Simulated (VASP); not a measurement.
# Ti5Si5N9 in VASP: further runs

Ti5Si5N9 is run at these levels: PBE; tasks: single point.

Program: VASP 6.6.1. These are calculated values, not measurements. Logs are shortened: lines on timing, memory, paths and dates and some standing lists are left out, and cuts for length are marked.

**1. The cell of the first run**

The cell holds a disordered packing, 19 atoms: a = 5.918 Å, b = 6.354 Å, c = 5.795 Å, α = 93.49°, β = 90.85°, γ = 93.82°.

**2. Single point, PBE**

File INCAR:

```
PREC = Accurate
ENCUT = 520
EDIFF = 1E-6
ISMEAR = -1
SIGMA = 0.2482
LREAL = F
LASPH = T
NELM = 120
ALGO = Normal
ISIF = 2
LWAVE = F
LCHARG = F
GGA = PE
ISYM = 0
NBANDS = 78
GGA_COMPAT = F
```

File KPOINTS:

```
Automatic mesh
0
Gamma
  1 1 1
  0.25 0.25 0.25
```

File POSCAR:

```
Ti5Si5N9
1.0
    5.9143680000     -0.2051940000     -0.0468620000
   -0.2051940000      6.3478560000     -0.1856430000
   -0.0468620000     -0.1856430000      5.7914060000
Ti N Si
5 9 5
Direct
    0.5714372208     -0.0536858255      0.8839149411
    0.9529873708      0.3226786416      0.0293049607
    0.6850105837      0.7790605986      0.3917057641
    0.4895208625      0.4387248708      0.9300246137
    0.8016748750      0.4353268997      0.5393017653
    0.2031536309      1.0704689333      0.3475850682
    0.1017705567      0.4478440033      0.3395847703
    0.5330060122      0.2752385292      0.6358543735
    0.8007102742     -0.0172753139      0.6954038180
    0.6220745027      0.2591328406      0.1302553911
    0.4505606614      0.6223937577      0.6303421342
    0.2288907187      0.1390033948      0.9116828080
    0.3691214291      0.7413098526      1.0492218562
    0.8555923851      0.7671627224      1.1463026698
    0.1721072242      0.9415211119      0.0702696534
    0.1250890313      0.1427245472      0.6338044225
    0.2249823815      0.6762381099      0.4777131833
    0.8872985743      0.7222754631      0.8218962666
    0.4591619144      0.1174970297      0.3603526927
```

Potentials or basis: VASP PAW PBE potentials, release 64 (Ti_sv, N, Si).

Command:

```bash
cat potpaw_PBE.64/Ti_sv/POTCAR potpaw_PBE.64/N/POTCAR potpaw_PBE.64/Si/POTCAR > POTCAR
mpirun -np 1 vasp_std > vasp.out
```

OUTCAR:

```text
PREC = Accurate
   ENCUT = 520
   EDIFF = 1E-6
   ISMEAR = -1
   LREAL = F
   LASPH = T
   NELM = 120
   ISIF = 2
   GGA = PE
   ISYM = 0

 ion  position               nearest neighbor table
   1  0.571  0.946  0.884-   9 1.77  13 2.01  18 2.44  15 2.61  19 3.01
   2  0.953  0.323  0.029-  10 2.07   7 2.08  12 2.16  16 2.74  15 2.84  18 2.92
   3  0.685  0.779  0.392-  14 1.76   9 2.19  11 2.21   5 2.53  19 2.62  18 2.80  17 2.82
   4  0.490  0.439  0.930-  10 1.88   8 1.97  11 2.17  13 2.17  18 2.97
   5  0.802  0.435  0.539-   8 1.94   7 2.13  18 2.40   3 2.53  16 2.83  17 2.89  19 2.90
   6  0.203  0.070  0.348-  19 1.52  15 1.76  16 1.77
   7  0.102  0.448  0.340-  17 1.73   2 2.08   5 2.13
   8  0.533  0.275  0.636-  19 1.86   5 1.94   4 1.97
   9  0.801  0.983  0.695-   1 1.77  18 1.95  16 2.16   3 2.19
  10  0.622  0.259  0.130-   4 1.88  19 1.89   2 2.07
  11  0.451  0.622  0.630-  17 1.66   4 2.17   3 2.21
  12  0.229  0.139  0.912-  15 1.62  16 1.72   2 2.16
  13  0.369  0.741  0.049-  15 1.78   1 2.01   4 2.17
  14  0.856  0.767  0.146-   3 1.76  18 1.90  15 2.18
  15  0.172  0.942  0.070-  12 1.62   6 1.76  13 1.78  14 2.18  18 2.49  19 2.53   1 2.61   2 2.84
                            16 2.92  17 3.01
  16  0.125  0.143  0.634-  12 1.72   6 1.77   9 2.16  19 2.56   2 2.74   5 2.83  15 2.92  17 3.14

  17  0.225  0.676  0.478-  11 1.66   7 1.73   3 2.82  18 2.86   5 2.89  15 3.01  16 3.14
  18  0.887  0.722  0.822-  14 1.90   9 1.95   5 2.40   1 2.44  15 2.49   3 2.80  17 2.86   2 2.92
                             4 2.97
  19  0.459  0.117  0.360-   6 1.52   8 1.86  10 1.89  15 2.53  16 2.56   3 2.62   5 2.90   1 3.01

IMPORTANT INFORMATION: All symmetrisations will be switched off!
NOSYMM: (Re-)initialisation of all symmetry stuff for point group C_1.

----------------------------------------------------------------------------------------

                                     Primitive cell

  volume of cell :     216.9648

  direct lattice vectors                    reciprocal lattice vectors
     5.914368000 -0.205194000 -0.046862000     0.169283446  0.005517307  0.001546638
    -0.205194000  6.347856000 -0.185643000     0.005517307  0.157861143  0.005104869
    -0.046862000 -0.185643000  5.791406000     0.001546638  0.005104869  0.172845793

  length of vectors
     5.918111985  6.353884143  5.794570116     0.169380394  0.158039997  0.172928077

  position of ions in fractional coordinates (direct lattice)
     0.571437221  0.946314175  0.883914941
     0.952987371  0.322678642  0.029304961
     0.685010584  0.779060599  0.391705764
     0.489520863  0.438724871  0.930024614
     0.801674875  0.435326900  0.539301765
     0.203153631  0.070468933  0.347585068
[... 92 lines left out ...]
   TEBEG  =    0.0;   TEEND  =   0.0 temperature during run
   PSTRESS=    0.0 pullay stress
   NELECT =     125.0000    total number of electrons
   NUPDOWN=      -1.0000    fix difference up-down
   EMIN   =  10.00;   EMAX   =-10.00  energy-range for DOS
   EFERMI =   0.00;   METHOD = LEGACY
   ISMEAR =    -1;   SIGMA  =   0.25  broadening in eV -4-tet -1-fermi 0-gaus
   EFERMI_NEDOS =   21; number of points for ismear=-14 and -15
   IALGO  =     38    algorithm
   IMIX   =      4    mixing-type and parameters
     AMIX     =   0.40;   BMIX     =  1.00
     AMIX_MAG =   1.60;   BMIX_MAG =  1.00
  volume/ion in A,a.u.               =      11.42        77.06
  Fermi-wavevector in a.u.,A,eV,Ry     =   1.362224  2.574229 25.247695  1.855653
  Thomas-Fermi vector in A             =   2.488732
   LORBIT       =      0    0 simple, 1 ext, 2 COOP (PROOUT), +10 PAW based schemes
   GGA     = PE    functional components
   LHFCALC =     F    Hartree Fock is set to
   AEXX    =    0.0000 exact exchange contribution
   IVDW    =     0    specifies the selected vdW correction
   LEPSILON=     F    determine dielectric tensor
   LRPA    =     F    only Hartree local field effects (RPA)
 non-spin polarized calculation
  energy-cutoff  :      520.00
  volume of cell :      216.96
 maximum number of plane-waves:      5850
 NGX is ok and might be reduce to    48
   NGX = 23   NGY = 23   NGZ = 21

 number of electron     124.9999991 magnetization

 Free energy of the ion-electron system (eV)
  ---------------------------------------------------
  ext. energy  EPLUGINS =         0.00000000
  ---------------------------------------------------
  free energy    TOTEN  =      -145.60145880 eV

  energy without entropy =     -143.95200977  energy(sigma->0) =     -144.77673428

 E-fermi :   8.6744     XC(G=0): -11.4799

 val. band max:        8.4282937074   @ k =   0.2500   0.2500   0.2500
 cond. band min:       8.7125311658   @ k =   0.2500   0.2500   0.2500
 fundamental gap:      0.2842374584
 Fermi energy:         8.6743982877

 k-point     1 :       0.2500    0.2500    0.2500
  band No.  band energies     occupation
      1     -48.9681      2.00000
      2     -48.8356      2.00000
      3     -48.8248      2.00000
      4     -48.3096      2.00000
      5     -48.1693      2.00000
      6     -25.3806      2.00000
[... 66 lines left out ...]
     73      10.4372      0.00165
     74      10.5714      0.00096
 [bands above 74 left out]

------------------------ aborting loop because EDIFF is reached ----------------------------------------

  FORCE on cell =-STRESS in cart. coord.  units (eV):
  Direction    XX          YY          ZZ          XY          YZ          ZX
  --------------------------------------------------------------------------------------
  -------------------------------------------------------------------------------------
  Total       23.2406152     10.6546310     -0.0193982     -4.6428754     -6.3719078      0.9561648
  in kB      171.6204100     78.6791622     -0.1432463    -34.2853309    -47.0533771      7.0608024
  external PRESSURE =      83.3854420 kB  Pullay stress =       0.0000000 kB

 VOLUME and BASIS-vectors are now :
 -----------------------------------------------------------------------------
  energy-cutoff  :      520.00
  volume of cell :      216.96
      direct lattice vectors                 reciprocal lattice vectors
     5.914368000 -0.205194000 -0.046862000     0.169283446  0.005517307  0.001546638
    -0.205194000  6.347856000 -0.185643000     0.005517307  0.157861143  0.005104869
    -0.046862000 -0.185643000  5.791406000     0.001546638  0.005104869  0.172845793

 POSITION                                       TOTAL-FORCE (eV/Angst)
 -----------------------------------------------------------------------------------
      3.14409      5.72572      4.91666        -3.113909      1.936508      1.302613
      5.56873      1.84733      0.06515         0.112094      1.410454      1.420726
      3.87319      4.73209      2.09180        -2.692900      1.344488      3.133799
      2.76160      2.51186      5.28176        -2.133622      1.844185     -1.907628
      4.62680      2.49878      3.00493         1.233144     -0.858574     -0.595640
      1.17078      0.34111      1.99040        -7.232603     -1.417490      0.065341
[... 11 lines left out ...]
      5.06109      4.25025      4.58427         2.034869     -0.086005      0.394454
      2.67466      0.58474      2.04362        11.037154      2.312196      1.296701
 -----------------------------------------------------------------------------------
    total drift:                               -0.000122     -0.000424      0.000074

  FREE ENERGIE OF THE ION-ELECTRON SYSTEM (eV)
  ---------------------------------------------------
  free  energy   TOTEN  =      -145.6014587976 eV

  energy  without entropy=     -143.9520097697  energy(sigma->0) =     -144.77673428
```

OSZICAR:

```text
N       E                     dE             d eps       ncg     rms          rms(c)
DAV:   1     0.168000390462E+04    0.16800E+04   -0.58358E+04   156   0.175E+03
DAV:   2     0.158892815839E+03   -0.15211E+04   -0.14586E+04   156   0.547E+02
DAV:   3    -0.151102948209E+03   -0.31000E+03   -0.29717E+03   220   0.208E+02
[... 13 lines left out ...]
DAV:  17    -0.145601485180E+03    0.41068E-03   -0.21721E-03   216   0.276E-01    0.797E-02
DAV:  18    -0.145601447540E+03    0.37639E-04   -0.34565E-04   232   0.110E-01    0.399E-02
DAV:  19    -0.145601461968E+03   -0.14428E-04   -0.10154E-04   216   0.475E-02    0.243E-02
DAV:  20    -0.145601458344E+03    0.36244E-05   -0.26820E-05   232   0.272E-02    0.974E-03
DAV:  21    -0.145601458798E+03   -0.45375E-06   -0.56665E-06   176   0.128E-02
   1 F= -.14560146E+03 E0= -.14477673E+03  d E =-.164945E+01
```

Run time: 69 s. Hardware: 1 thread of Intel Xeon 8481C, shared host; peak memory 0.31 GiB.

Results:

| Item | Value |
| --- | --- |
| Free energy | -145.6015 eV |
| Pressure | 8.3 GPa |
| Largest force | 11.351 eV/Å |
| Band gap on the k mesh | zero (an odd number of electrons rules out a gap without spin polarisation) |

Forces on the atoms (eV/Å):
```
Ti  -3.114  1.937  1.303
Ti   0.112  1.410  1.421
Ti  -2.693  1.344  3.134
Ti  -2.134  1.844 -1.908
Ti   1.233 -0.859 -0.596
N   -7.233 -1.417  0.065
N   -2.012 -0.599 -1.201
N   -1.318 -2.729 -1.076
N    4.906 -1.072 -1.873
N    1.136 -1.464  2.259
N    2.830  1.840 -0.388
N    0.574  1.985 -1.352
N   -0.531  0.094  1.724
N    2.080  1.093 -4.686
Si  -2.076 -5.869  2.396
Si  -3.077  1.146 -0.537
Si  -1.756 -0.912 -0.376
Si   2.035 -0.086  0.394
Si  11.037  2.312  1.297
```

Stress tensor (GPa, compression positive):
```
17.16 -3.43  0.71
-3.43  7.87 -4.71
 0.71 -4.71 -0.01
```

Caveat: the k points lie up to 1.09 Å⁻¹ apart, too coarse for converged energies and pressures of a metal; the atoms stand as in a frame of molecular dynamics; an odd number of electrons without spin polarisation forces a metal; a magnetic or distorted state may lie lower.

**3. Single point, PBE**

File INCAR:

```
ALGO     = Normal         # electronic algorithm
EDIFF    = 1E-6           # SCF threshold, eV
ENCUT    = 520            # plane-wave cutoff, eV
GGA      = PE             # functional
GGA_COMPAT= F            
ISIF     = 2              # what is computed and relaxed
ISMEAR   = -1             # smearing method
ISYM     = 0            
LASPH    = T              # aspherical terms in the spheres
LCHARG   = T              # write CHGCAR
LELF     = T              # ELF
LREAL    = F              # projectors in reciprocal space
LVHAR    = T            
LWAVE    = F              # write WAVECAR
NBANDS   = 78             # bands
NELM     = 120            # most SCF steps
PREC     = Accurate       # precision mode
SIGMA    = 0.2482         # smearing width, eV
```

KPOINTS is that of step 2.

File POSCAR:

```
Ti5Si5N9
1.0
    5.9143680000     -0.2051940000     -0.0468620000
   -0.2051940000      6.3478560000     -0.1856430000
   -0.0468620000     -0.1856430000      5.7914060000
Ti N Si
5 9 5
Direct
    0.5981982732     -0.0273034713      0.7978582522
    0.8532310224      0.3343697641     -0.0076909617
    0.6806309460      0.7681504089      0.2738686381
    0.3858581776      0.3960802119      0.8219020743
    0.8075444706      0.4954736981      0.6146119565
    0.2067135025      1.0495440501      0.3929107222
   -0.0197489974      0.5722713703      0.2090928691
    0.5633286913      0.2797332905      0.5819340306
    0.9123213577     -0.1982501697      0.6506122084
    0.5362252217      0.2103721149      0.0465877711
    0.4013783141      0.7347624729      0.6835859721
    0.1575991943      0.1530785373      0.8566393674
    0.3998036475      0.6521845958      1.1554251426
    0.8322019312      0.9422469982      1.0491665075
    0.1325869647      0.9955514210      0.1139499532
    0.0451238568      0.0401187887      0.6325158979
    0.2232258053      0.5116989696      0.3364133234
    1.1445053157      0.6648125579      0.9138548749
    0.5339054747      0.1273442496      0.3185348164
```

Potentials or basis: VASP PAW PBE potentials, release 64 (Ti_sv, N, Si).

Command:

```bash
cat potpaw_PBE.64/Ti_sv/POTCAR potpaw_PBE.64/N/POTCAR potpaw_PBE.64/Si/POTCAR > POTCAR
mpirun -np 1 vasp_std > vasp.out
```

OUTCAR:

```text
EDIFF = 1E-6
   ENCUT = 520
   GGA = PE
   ISIF = 2
   ISMEAR = -1
   ISYM = 0
   LASPH = T
   LREAL = F
   NELM = 120
   PREC = Accurate

 ion  position               nearest neighbor table
   1  0.598  0.973  0.798-  11 1.92  14 2.02  10 2.08   2 2.83  16 2.84  19 3.03
   2  0.853  0.334  0.992-   7 2.00  10 2.02  12 2.32   5 2.49  18 2.69   1 2.83  15 2.91  19 2.99
[... 267 lines left out ...]
  -------------------------------------------------------------------------------------
  Total       13.7279252     12.9675622      7.5536032     -2.2446720      3.7227121      5.3493569
  in kB      101.3739147     95.7590116     55.7796107    -16.5757891     27.4903812     39.5023458
  external PRESSURE =      84.3041790 kB  Pullay stress =       0.0000000 kB

 VOLUME and BASIS-vectors are now :
 -----------------------------------------------------------------------------
  energy-cutoff  :      520.00
  volume of cell :      216.96
      direct lattice vectors                 reciprocal lattice vectors
     5.914368000 -0.205194000 -0.046862000     0.169283446  0.005517307  0.001546638
    -0.205194000  6.347856000 -0.185643000     0.005517307  0.157861143  0.005104869
    -0.046862000 -0.185643000  5.791406000     0.001546638  0.005104869  0.172845793

 POSITION                                       TOTAL-FORCE (eV/Angst)
 -----------------------------------------------------------------------------------
      3.30098      5.90367      4.41211         0.961246     -1.019752     -1.734518
      4.93121      1.76324      5.64481         1.564852     -0.639446      0.439551
      3.85505      4.68561      1.41159         1.639578     -0.155831     -0.134784
      2.16232      2.28250      4.66836         1.146374      0.257174      0.744319
      4.64564      2.86539      3.42964         1.467021      1.148123     -0.574253
      1.19400      0.19914      2.25662         0.843368      0.585672     -2.128069
[... 11 lines left out ...]
      0.67542      4.02083      5.16231         0.083753      2.836703     -0.213284
      3.11666      0.63967      1.79610        -1.105782     -0.829685      2.560141
 -----------------------------------------------------------------------------------
    total drift:                                0.000132     -0.000200     -0.000405

  FREE ENERGIE OF THE ION-ELECTRON SYSTEM (eV)
  ---------------------------------------------------
  free  energy   TOTEN  =      -148.0887371397 eV

  energy  without entropy=     -146.5461040551  energy(sigma->0) =     -147.31742060
```

stdout:

```text
POSCAR found type information on POSCAR TiN Si
 POSCAR found :  3 types and      19 ions
 scaLAPACK will be used
 -----------------------------------------------------------------------------
|                                                                             |
|                                                                             |
|     You have a (more or less) 'large supercell' and for larger cells it     |
|     might be more efficient to use real-space projection operators.         |
|     Therefore, try LREAL= Auto in the INCAR file.                           |
|     Mind: For very accurate calculation, you might also keep the            |
|     reciprocal projection scheme (i.e. LREAL=.FALSE.).                      |
|                                                                             |
 -----------------------------------------------------------------------------

 LDA part: xc-table for (Slater+PW92), standard interpolation
 POSCAR, INCAR and KPOINTS ok, starting setup
 FFT: planning ... GRIDC
 FFT: planning ... GRID_SOFT
 FFT: planning ... GRID
 WAVECAR not read
 entering main loop
```

Wall time 86 s (1 thread of Intel Xeon 8481C, shared host); peak memory 0.31 GiB.

What came out:

* Free energy: -148.0887 eV
* Pressure: 8.4 GPa
* Largest force: 6.081 eV/Å
* Band gap on the k mesh: zero (an odd number of electrons rules out a gap without spin polarisation)

Forces in eV/Å, atoms in the order of the input:
```
Ti   0.961 -1.020 -1.735
Ti   1.565 -0.639  0.440
Ti   1.640 -0.156 -0.135
Ti   1.146  0.257  0.744
Ti   1.467  1.148 -0.574
N    0.843  0.586 -2.128
N   -3.101 -0.804 -0.485
N    0.400 -0.592 -1.281
N   -1.888 -1.218 -0.681
N   -0.368  1.350  0.083
N   -0.231 -1.182  1.046
N    1.763  2.372  5.314
N    0.137 -1.413 -0.886
N   -0.187  0.787  2.265
Si  -2.245 -0.817 -2.409
Si  -2.111 -1.176 -4.478
Si   1.231  0.511  2.553
Si   0.084  2.837 -0.213
Si  -1.106 -0.830  2.560
```

Caveat: the k points lie up to 1.09 Å⁻¹ apart, too coarse for converged energies and pressures of a metal; the atoms stand as in a frame of molecular dynamics; an odd number of electrons without spin polarisation forces a metal; a magnetic or distorted state may lie lower.

**4. Single point, PBE**

File INCAR:

```
SYSTEM = Ti5Si5N9
PREC = Accurate ; ENCUT = 520
EDIFF = 1E-6 ; ISMEAR = -1
SIGMA = 0.2482 ; LREAL = .FALSE.
LASPH = .TRUE. ; NELM = 120
ALGO = Normal ; ISIF = 2
LWAVE = .FALSE. ; LCHARG = .FALSE.
GGA = PE ; NBANDS = 78
ISYM = 0 ; GGA_COMPAT = .FALSE.
```

KPOINTS is that of step 3.

File POSCAR:

```
Ti5Si5N9
1.0
    5.9143680000     -0.2051940000     -0.0468620000
   -0.2051940000      6.3478560000     -0.1856430000
   -0.0468620000     -0.1856430000      5.7914060000
Ti N Si
5 9 5
Direct
    0.5771461031     -0.0711829916      0.7896753563
    0.7991285324      0.3124117310      0.0667749442
    0.7762169254      0.6908796906      0.2675766569
    0.4270679495      0.2920521729      0.6727339958
    0.9660011652      0.5728584809      0.6966893555
    0.2133000527      1.1355629487      0.3130319269
   -0.0180838261      0.4724343772      0.2972322595
    0.6926728851      0.2224379215      0.5180619490
    0.8268887090     -0.1512080679      0.5424247479
    0.5093770910      0.4137181029      0.1681766568
    0.4936146314      0.5984634733      0.7665798812
    0.0792352268      0.2667578542      0.7833037175
    0.3969250811      0.7820247278      1.2599166972
    0.8098221680      0.9470187942      1.0585493914
    0.0996822335      0.9887717225     -0.0043022614
   -0.0253930218      0.1028563507      0.5371050819
    0.2908944415      0.5067090316      0.3408971638
    1.2771802543      0.6591807505      0.9809459936
    0.4873438567      0.0846087276      0.2104414586
```

Command:

```bash
cat potpaw_PBE.64/Ti_sv/POTCAR potpaw_PBE.64/N/POTCAR potpaw_PBE.64/Si/POTCAR > POTCAR
mpirun -np 1 vasp_std > vasp.out
```

Run time: 1.8 min. Hardware: 1 thread of Intel Xeon (Emerald Rapids), shared host; peak memory 0.31 GiB.

The run converged. Its results:

```
Free energy            : -147.1372 eV
Pressure               : -1.2 GPa
Largest force          : 3.828 eV/Å
Band gap on the k mesh : zero (an odd number of electrons rules out a gap without spin polarisation)
```

Forces on the atoms (eV/Å):
```
Ti   0.643 -2.381 -1.185
Ti   0.154 -1.477 -1.471
Ti  -2.828  1.771 -1.875
Ti  -1.077  2.350  1.043
Ti  -0.836 -0.491 -0.963
N   -2.149 -0.063  0.800
N    1.321  0.911  1.096
N    0.984 -2.488 -0.265
N    2.277  0.669  1.967
N    0.542  0.146  0.079
N    0.184  1.689  0.479
N   -0.681 -1.848  0.638
N    0.558 -1.584 -0.517
N    0.519  0.466  0.226
Si   0.963  1.567 -0.121
Si  -1.049  0.702 -1.018
Si  -0.292 -0.004  1.082
Si   1.868  0.635 -1.163
Si  -1.101 -0.572  1.167
```

Stress tensor (GPa, compression positive):
```
-6.56 -6.71  3.81
-6.71  1.73 -3.83
 3.81 -3.83  1.21
```

Levels at points of the mesh, in eV from the Fermi level:
```csv
k point,band 59,band 60,band 61,band 62,band 63,band 64,band 65,band 66,band 67,band 68
"(0.25, 0.25, 0.25)",-0.99,-0.71,-0.36,-0.15,-0.01,0.20,0.43,0.62,0.89,0.97
```

Caveat: the k points lie up to 1.09 Å⁻¹ apart, too coarse for converged energies and pressures of a metal; the atoms stand as in a frame of molecular dynamics; an odd number of electrons without spin polarisation forces a metal; a magnetic or distorted state may lie lower.

(Part 1 of 2 ends here.)

The gap in the log of VASP goes by the Fermi energy; the results here count the filled bands.